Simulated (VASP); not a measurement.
InN (wurtzite): the mBJ gap over mesh and path against the volume, with shape and ions relaxed at each volume; PBEsol's own equilibrium is at 15.481 Å³/atom. VASP (PAW), 520 eV cut-off, 11×11×6 Γ-centred mesh, Gaussian smearing of 0.050 eV, potentials In_d N. mBJ is a potential without an energy functional, so only the levels count.  Fit the value as a straight line in ln V.

```tsv
V (Å³/atom)	mBJ gap over mesh and path (eV)
13.623	1.234
14.088	1.139
14.552	1.040
15.016	0.943
15.481	0.843
15.945	0.740
```

Problem. Fit the rows as the text says and predict the value at 16.41.

Solution. The slope against ln V is -3.14 eV, the volume deformation potential of this gap. The line misses the rows by up to 0.008 and gives 0.658 at 16.41. The run gave 0.636, -0.022 from the line.

Left out are failed runs and those whose mesh is unfit for this quantity.

The compound is InN in the wurtzite structure.
